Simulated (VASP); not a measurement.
# MgTe2PtBr2 in VASP: a series of runs

The runs below take MgTe2PtBr2 through single point, with PBE+D3(BJ).

Everything below comes from runs of VASP 6.6.1. Logs are shortened: lines on timing, memory, paths and dates and some standing lists are left out, and cuts for length are marked.

### 1 The cell of the first run

The cell holds a slab with vacuum, 6 atoms: a = 3.927 Å, b = 3.927 Å, c = 27.081 Å, α = 90.00°, β = 90.00°, γ = 120.00°.

### 2 Single point, PBE+D3(BJ)

Contents of INCAR:

```
SYSTEM = MgTe2PtBr2
ALGO = Normal
DIPOL = 0.5 0.5 0.501
EDIFF = 1E-6
EFIELD = 0.1
ENCUT = 520
GGA = PE
IDIPOL = 3
ISIF = 2
ISMEAR = -1
IVDW = 12
LASPH = .TRUE.
LCHARG = .FALSE.
LDIPOL = .TRUE.
LREAL = .FALSE.
LWAVE = .FALSE.
NBANDS = 28
NELM = 80
PREC = Accurate
SIGMA = 0.02585
```

Contents of KPOINTS:

```
k-points
0
G
  12 12 1
  0 0 0
```

Contents of POSCAR:

```
MgTe2PtBr2
1.0
    3.9269121551      0.0000000000      0.0000000000
   -1.9634560775      3.4008056847      0.0000000000
    0.0000000000      0.0000000000     27.0811749449
Br Mg Te Pt
2 1 2 1
Direct
    0.6666666667      0.3333333333      0.3323341775
    0.3333333333      0.6666666667      0.4413085248
    0.0000000000      0.0000000000      0.3869181400
    0.6666666667      0.3333333333      0.5620213004
    0.0000000000      0.0000000000      0.6676658225
    0.3333333333      0.6666666667      0.6147260328
```

Potentials or basis: VASP PAW PBE potentials, release 64 (Br, Mg, Te, Pt).

Launch:

```bash
$ cat potpaw_PBE.64/Br/POTCAR potpaw_PBE.64/Mg/POTCAR potpaw_PBE.64/Te/POTCAR potpaw_PBE.64/Pt/POTCAR > POTCAR
$ mpirun -np 1 vasp_std > vasp.out
```

OUTCAR:

```text
SYSTEM = MgTe2PtBr2
   EDIFF = 1E-6
   ENCUT = 520
   GGA = PE
   ISIF = 2
   ISMEAR = -1
   IVDW = 12
   LASPH = .TRUE.
   LREAL = .FALSE.
   NELM = 80
   PREC = Accurate
 IVDW          = 12

 ion  position               nearest neighbor table
   1  0.667  0.333  0.332-   3 2.71   3 2.71   3 2.71
   2  0.333  0.667  0.441-   3 2.70   3 2.70   3 2.70
   3  0.000  0.000  0.387-   2 2.70   2 2.70   2 2.70   1 2.71   1 2.71   1 2.71
   4  0.667  0.333  0.562-   6 2.68   6 2.68   6 2.68   5 3.65   5 3.65   5 3.65
   5  0.000  0.000  0.668-   6 2.68   6 2.68   6 2.68   4 3.65   4 3.65   4 3.65
   6  0.333  0.667  0.615-   4 2.68   4 2.68   4 2.68   5 2.68   5 2.68   5 2.68

  LATTYP: Found a hexagonal cell.
 ALAT       =     3.9269121551
 C/A-ratio  =     6.8963027120

  Lattice vectors:

 A1 = (   3.9269121551,   0.0000000000,   0.0000000000)
 A2 = (  -1.9634560775,   3.4008056847,   0.0000000000)
 A3 = (   0.0000000000,   0.0000000000,  27.0811749449)

Analysis of symmetry for initial positions (statically):
=====================================================================
 Subroutine PRICEL returns:
 Original cell was already a primitive cell.

 Routine SETGRP: Setting up the symmetry group for a
 hexagonal supercell.

 Subroutine GETGRP returns: Found  6 space group operations
 (whereof  6 operations were pure point group operations)
 out of a pool of 24 trial point group operations.

The static configuration has the point symmetry C_3v.

Analysis of symmetry for dynamics (positions and initial velocities):
=====================================================================
 An external electric field (EFIELD) may reduce the allowed symmetry operations
 Subroutine PRICEL returns:
 Original cell was already a primitive cell.

 Routine SETGRP: Setting up the symmetry group for a
 hexagonal supercell.

 Subroutine GETGRP returns: Found  6 space group operations
 (whereof  6 operations were pure point group operations)
 out of a pool of 24 trial point group operations.

The dynamic configuration has the point symmetry C_3v.

 Subroutine INISYM returns: Found  6 space group operations
 (whereof  6 operations are pure point group operations),
 and found     1 'primitive' translations

----------------------------------------------------------------------------------------

                                     Primitive cell

  volume of cell :     361.6600

  direct lattice vectors                    reciprocal lattice vectors
     3.926912155  0.000000000  0.000000000     0.254653010  0.147023984  0.000000000
    -1.963456078  3.400805685  0.000000000     0.000000000  0.294047968  0.000000000
     0.000000000  0.000000000 27.081174945     0.000000000  0.000000000  0.036926020

  length of vectors
     3.926912155  3.926912155 27.081174945     0.294047968  0.294047968  0.036926020

  position of ions in fractional coordinates (direct lattice)
     0.666666667  0.333333333  0.332334178
     0.333333333  0.666666667  0.441308525
     0.000000000  0.000000000  0.386918140
     0.666666667  0.333333333  0.562021300
     0.000000000  0.000000000  0.667665822
     0.333333333  0.666666667  0.614726033

  ion indices of the primitive-cell ions
   primitive index   ion index
                 1           1
                 2           2
                 3           3
                 4           4
                 5           5
                 6           6

----------------------------------------------------------------------------------------

 KPOINTS: k-points

Automatic generation of k-mesh.
 Grid dimensions read from file:
 generate k-points for:   12   12    1

 Generating k-lattice:

  Cartesian coordinates                     Fractional coordinates (reciprocal lattice)
     0.021221084  0.012251999  0.000000000     0.083333333  0.000000000  0.000000000
     0.000000000  0.024503997  0.000000000     0.000000000  0.083333333  0.000000000
     0.000000000  0.000000000  0.036926020     0.000000000  0.000000000  1.000000000

  Length of vectors
     0.024503997  0.024503997  0.036926020

  Shift w.r.t. Gamma in fractional coordinates (k-lattice)
     0.000000000  0.000000000  0.000000000

 Subroutine IBZKPT returns following result:
 ===========================================

 Found     19 irreducible k-points:

 Following reciprocal coordinates:
            Coordinates               Weight
  0.000000  0.000000  0.000000      1.000000
  0.083333  0.000000  0.000000      6.000000
  0.166667  0.000000  0.000000      6.000000
  0.250000 -0.000000  0.000000      6.000000
  0.333333 -0.000000  0.000000      6.000000
  0.416667  0.000000  0.000000      6.000000
[... 11 lines left out ...]
  0.333333  0.250000  0.000000     12.000000
  0.333333  0.333333  0.000000      2.000000
   k-points           NKPTS =     19   k-points in BZ     NKDIM =     19   number of bands    NBANDS=     28
   number of dos      NEDOS =    301   number of ions     NIONS =      6
   total plane-waves  NPLWV = 189000
   dimension x,y,z NGX =    30 NGY =   30 NGZ =  210
   dimension x,y,z NGXF=    60 NGYF=   60 NGZF=  420
   ions per type =               2   1   2   1
   NGX,Y,Z   is equivalent  to a cutoff of  12.70, 12.70, 12.89 a.u.
   NGXF,Y,Z  is equivalent  to a cutoff of  25.40, 25.40, 25.78 a.u.
 SYSTEM =  MgTe2PtBr2
   PREC   = accura    normal or accurate (medium, high low for compatibility)
   ISTART =      0    job   : 0-new  1-cont  2-samecut
   ICHARG =      2    charge: 1-file 2-atom 10-const
   ISPIN  =      1    spin polarized calculation?
   LNONCOLLINEAR =      F non collinear calculations
   LSORBIT =      F    spin-orbit coupling
   LASPH  =      T    aspherical Exc in radial PAW
   ENCUT  =  520.0 eV  38.22 Ry    6.18 a.u.   7.30  7.30 50.35*2*pi/ulx,y,z
   NELM   =     80;   NELMIN=  2; NELMDL= -5     # of ELM steps
   EDIFF  = 0.1E-05   stopping-criterion for ELM
   LREAL  =      F    real-space projection
[... 7 lines left out ...]
   TEBEG  =    0.0;   TEEND  =   0.0 temperature during run
   PSTRESS=    0.0 pullay stress
   NELECT =      38.0000    total number of electrons
   NUPDOWN=      -1.0000    fix difference up-down
   EMIN   =  10.00;   EMAX   =-10.00  energy-range for DOS
   EFERMI =   0.00;   METHOD = LEGACY
   ISMEAR =    -1;   SIGMA  =   0.03  broadening in eV -4-tet -1-fermi 0-gaus
   EFERMI_NEDOS =   21; number of points for ismear=-14 and -15
   IALGO  =     38    algorithm
   IMIX   =      4    mixing-type and parameters
     AMIX     =   0.40;   BMIX     =  1.00
     AMIX_MAG =   1.60;   BMIX_MAG =  1.00
  volume/ion in A,a.u.               =      60.28       406.77
  Fermi-wavevector in a.u.,A,eV,Ry     =   0.772507  1.459827  8.119513  0.596767
  Thomas-Fermi vector in A             =   1.874154
   LORBIT       =      0    0 simple, 1 ext, 2 COOP (PROOUT), +10 PAW based schemes
   GGA     = PE    functional components
   LHFCALC =     F    Hartree Fock is set to
   AEXX    =    0.0000 exact exchange contribution
   IVDW    =    12    specifies the selected vdW correction
   LEPSILON=     F    determine dielectric tensor
   LRPA    =     F    only Hartree local field effects (RPA)
 non-spin polarized calculation
  energy-cutoff  :      520.00
  volume of cell :      361.66
 maximum number of plane-waves:      9773
 NGX is ok and might be reduce to    30
   NGX = 15   NGY = 15   NGZ =101

 number of electron      38.0000000 magnetization

 dipolmoment           0.000000      0.000000      0.083731 electrons x Angstroem

 Free energy of the ion-electron system (eV)
  ---------------------------------------------------
  ext. energy  EPLUGINS =         0.00000000
  ---------------------------------------------------
  free energy    TOTEN  =       -22.71082173 eV

  energy without entropy =      -22.71082002  energy(sigma->0) =      -22.71082087

 E-fermi :  -0.0559     XC(G=0):  -4.5005

 val. band max:       -0.2984408347   @ k =   0.0000   0.0000   0.0000
 cond. band min:       0.2090756454   @ k =   0.2500   0.2500   0.0000
 fundamental gap:      0.5075164801
 Fermi energy:        -0.0558662533

 k-point     1 :       0.0000    0.0000    0.0000
  band No.  band energies     occupation
      1     -16.6656      2.00000
      2     -16.1328      2.00000
      3     -13.4262      2.00000
      4     -11.5107      2.00000
      5      -6.0595      2.00000
      6      -5.5743      2.00000
[... 20 lines left out ...]
     27       4.4193      0.00000
     28       5.1104      0.00000

 k-point     2 :       0.0833    0.0000    0.0000
  band No.  band energies     occupation
      1     -16.6374      2.00000
      2     -16.1189      2.00000
      3     -13.3468      2.00000
      4     -11.5008      2.00000
      5      -6.0123      2.00000
      6      -5.5914      2.00000
[... 20 lines left out ...]
     27       4.5765      0.00000
     28       5.1684      0.00000

 k-point     3 :       0.1667    0.0000    0.0000
  band No.  band energies     occupation
      1     -16.5579      2.00000
      2     -16.0816      2.00000
      3     -13.1159      2.00000
      4     -11.4757      2.00000
      5      -5.9124      2.00000
      6      -5.6208      2.00000
[... 20 lines left out ...]
     27       4.7169      0.00000
     28       5.0555      0.00000

 k-point     4 :       0.2500   -0.0000    0.0000
  band No.  band energies     occupation
      1     -16.4418      2.00000
      2     -16.0332      2.00000
      3     -12.7580      2.00000
      4     -11.4478      2.00000
      5      -5.8639      2.00000
      6      -5.6833      2.00000
[... 423 lines left out ...]
     27       5.7993      0.00000
     28       5.9596      0.00000

 k-point    18 :       0.3333    0.2500    0.0000
  band No.  band energies     occupation
      1     -16.1054      2.00000
      2     -15.9564      2.00000
      3     -11.5521      2.00000
      4     -11.4422      2.00000
      5      -6.2820      2.00000
      6      -6.0829      2.00000
[... 20 lines left out ...]
     27       5.9018      0.00000
     28       6.1865      0.00000

 k-point    19 :       0.3333    0.3333    0.0000
  band No.  band energies     occupation
      1     -16.0804      2.00000
      2     -15.9571      2.00000
      3     -11.4667      2.00000
      4     -11.4387      2.00000
      5      -6.1473      2.00000
      6      -6.0008      2.00000
[... 20 lines left out ...]
     27       6.0115      0.00000
     28       6.4592      0.00000

------------------------ aborting loop because EDIFF is reached ----------------------------------------

 vacuum level on the upper side and lower side of the slab       (xc-potential included)        -0.954         0.620

 Edisp (eV)   -1.89413

 E8    (eV) :    -0.8645

  FORCE on cell =-STRESS in cart. coord.  units (eV):
  Direction    XX          YY          ZZ          XY          YZ          ZX
  --------------------------------------------------------------------------------------
  -------------------------------------------------------------------------------------
  Total      -0.17643    -0.17643    -0.14463    -0.00000     0.00000     0.00000
  in kB      -0.78158    -0.78158    -0.64070    -0.00000     0.00000     0.00000
  external pressure =       -0.73 kB  Pullay stress =        0.00 kB

 VOLUME and BASIS-vectors are now :
 -----------------------------------------------------------------------------
  energy-cutoff  :      520.00
  volume of cell :      361.66
      direct lattice vectors                 reciprocal lattice vectors
     3.926912155  0.000000000  0.000000000     0.254653010  0.147023984  0.000000000
    -1.963456078  3.400805685  0.000000000     0.000000000  0.294047968  0.000000000
     0.000000000  0.000000000 27.081174945     0.000000000  0.000000000  0.036926020

 POSITION                                       TOTAL-FORCE (eV/Angst)
 -----------------------------------------------------------------------------------
      1.96346      1.13360      9.00000         0.000000     -0.000000      0.038896
     -0.00000      2.26720     11.95115        -0.000000     -0.000000      0.009693
      0.00000      0.00000     10.47820        -0.000000      0.000000     -0.047269
      1.96346      1.13360     15.22020        -0.000000      0.000000      0.017570
      0.00000      0.00000     18.08117        -0.000000      0.000000     -0.023734
     -0.00000      2.26720     16.64750         0.000000     -0.000000      0.004844
 -----------------------------------------------------------------------------------
    total drift:                                0.000000     -0.000000      0.000223

  FREE ENERGIE OF THE ION-ELECTRON SYSTEM (eV)
  ---------------------------------------------------
  free  energy   TOTEN  =       -24.6049526152 eV

  energy  without entropy=      -24.6049509008  energy(sigma->0) =      -24.60495176

 vacuum level on the upper side and lower side of the slab         3.363         4.908
```

Run time: 6.4 min. Hardware: 1 thread of Intel Xeon Platinum 8259CL at 2.50GHz (Skylake/Cascade Lake), shared host; peak memory 0.62 GiB.

Results:

```
Free energy                : -24.6050 eV
Largest force              : 0.047 eV/Å
Band gap on the k mesh     : 0.51 eV (least direct gap 1.19 eV)
Dispersion energy per atom : -0.316 eV
```

Forces in eV/Å, atoms in the order of the input:
```
Br   0.000  0.000  0.039
Br   0.000  0.000  0.010
Mg   0.000  0.000 -0.047
Te   0.000  0.000  0.018
Te   0.000  0.000 -0.024
Pt   0.000  0.000  0.005
```

Caveat: spin-orbit coupling is left out, which moves the levels of the heavy elements.

### 3 Single point, PBE+D3(BJ)

This run uses another cell than the first one.

Contents of INCAR:

```
ALGO = Normal
DIPOL = 0.5 0.5 0.500
EDIFF = 1E-7
ENCUT = 520
GGA = PE
IDIPOL = 3
ISIF = 2
ISMEAR = -1
IVDW = 12
LASPH = True
LCHARG = False
LDIPOL = True
LREAL = False
LWAVE = False
NBANDS = 28
NELM = 80
PREC = Accurate
SIGMA = 0.05
```

Contents of KPOINTS:

```
k-points
0
Gamma
  12 12 1
```

Contents of POSCAR:

```
MgTe2PtBr2
1.0
    3.9269121551      0.0000000000      0.0000000000
   -1.9634560775      3.4008056847      0.0000000000
    0.0000000000      0.0000000000     47.3745391393
Br Mg Te Pt
2 1 2 1
Direct
    0.6666666667      0.3333333333      0.4038287983
    0.3333333333      0.6666666667      0.4661228790
    0.0000000000      0.0000000000      0.4350311670
    0.6666666667      0.3333333333      0.5351271132
    0.0000000000      0.0000000000      0.5955177331
    0.3333333333      0.6666666667      0.5652552391
```

Potentials or basis: VASP PAW PBE potentials, release 64 (Br, Mg, Te, Pt).

Launch:

```bash
$ cat potpaw_PBE.64/Br/POTCAR potpaw_PBE.64/Mg/POTCAR potpaw_PBE.64/Te/POTCAR potpaw_PBE.64/Pt/POTCAR > POTCAR
$ mpirun -np 1 vasp_std > vasp.out
```

OUTCAR:

```text
EDIFF = 1E-7
   ENCUT = 520
   GGA = PE
   ISIF = 2
   ISMEAR = -1
   IVDW = 12
   LASPH = True
   LREAL = False
   NELM = 80
   PREC = Accurate
 IVDW          = 12

 ion  position               nearest neighbor table
   1  0.667  0.333  0.404-   3 2.71   3 2.71   3 2.71
   2  0.333  0.667  0.466-   3 2.70   3 2.70   3 2.70
   3  0.000  0.000  0.435-   2 2.70   2 2.70   2 2.70   1 2.71   1 2.71   1 2.71
   4  0.667  0.333  0.535-   6 2.68   6 2.68   6 2.68   5 3.65   5 3.65   5 3.65
   5  0.000  0.000  0.596-   6 2.68   6 2.68   6 2.68   4 3.65   4 3.65   4 3.65
   6  0.333  0.667  0.565-   4 2.68   4 2.68   4 2.68   5 2.68   5 2.68   5 2.68

  LATTYP: Found a hexagonal cell.
 ALAT       =     3.9269121551
 C/A-ratio  =    12.0640689855
[... 793 lines left out ...]
  Total      -0.17210    -0.17210    -0.12220    -0.00000    -0.00000    -0.00000
  in kB      -0.43584    -0.43584    -0.30947    -0.00000    -0.00000    -0.00000
  external pressure =       -0.39 kB  Pullay stress =        0.00 kB

 VOLUME and BASIS-vectors are now :
 -----------------------------------------------------------------------------
  energy-cutoff  :      520.00
  volume of cell :      632.67
      direct lattice vectors                 reciprocal lattice vectors
     3.926912155  0.000000000  0.000000000     0.254653010  0.147023984  0.000000000
    -1.963456078  3.400805685  0.000000000     0.000000000  0.294047968  0.000000000
     0.000000000  0.000000000 47.374539139     0.000000000  0.000000000  0.021108385

 POSITION                                       TOTAL-FORCE (eV/Angst)
 -----------------------------------------------------------------------------------
      1.96346      1.13360     19.13120         0.000000     -0.000000      0.014720
     -0.00000      2.26720     22.08236         0.000000      0.000000     -0.014561
      0.00000      0.00000     20.60940        -0.000000     -0.000000     -0.000399
      1.96346      1.13360     25.35140         0.000000      0.000000      0.021208
      0.00000      0.00000     28.21238        -0.000000     -0.000000     -0.021122
     -0.00000      2.26720     26.77871        -0.000000      0.000000      0.000153
 -----------------------------------------------------------------------------------
    total drift:                                0.000000     -0.000000      0.000072

  FREE ENERGIE OF THE ION-ELECTRON SYSTEM (eV)
  ---------------------------------------------------
  free  energy   TOTEN  =       -24.5977074425 eV

  energy  without entropy=      -24.5974025502  energy(sigma->0) =      -24.59755500

 vacuum level on the upper side and lower side of the slab         2.455         2.318
```

stdout:

```text
POSCAR found type information on POSCAR BrMgTePt
 POSCAR found :  4 types and       6 ions
 scaLAPACK will be used
 LDA part: xc-table for (Slater+PW92), standard interpolation
 POSCAR, INCAR and KPOINTS ok, starting setup
 FFT: planning ... GRIDC
 FFT: planning ... GRID_SOFT
 FFT: planning ... GRID
 WAVECAR not read
 entering main loop
```

Wall time 17 min (1 thread of Intel Xeon Platinum 8259CL at 2.50GHz (Skylake/Cascade Lake), shared host); peak memory 0.93 GiB.

Results:

```yaml
Free_energy: -24.5977 eV
Largest_force: 0.021 eV/Å
Band_gap_on_the_k_mesh: 0.51 eV (least direct gap 1.19 eV)
Dispersion_energy_per_atom: -0.315 eV
```

Forces on the atoms (eV/Å):
```
Br   0.000  0.000  0.015
Br   0.000  0.000 -0.015
Mg   0.000  0.000  0.000
Te   0.000  0.000  0.021
Te   0.000  0.000 -0.021
Pt   0.000  0.000  0.000
```

Caveat: spin-orbit coupling is left out, which moves the levels of the heavy elements.
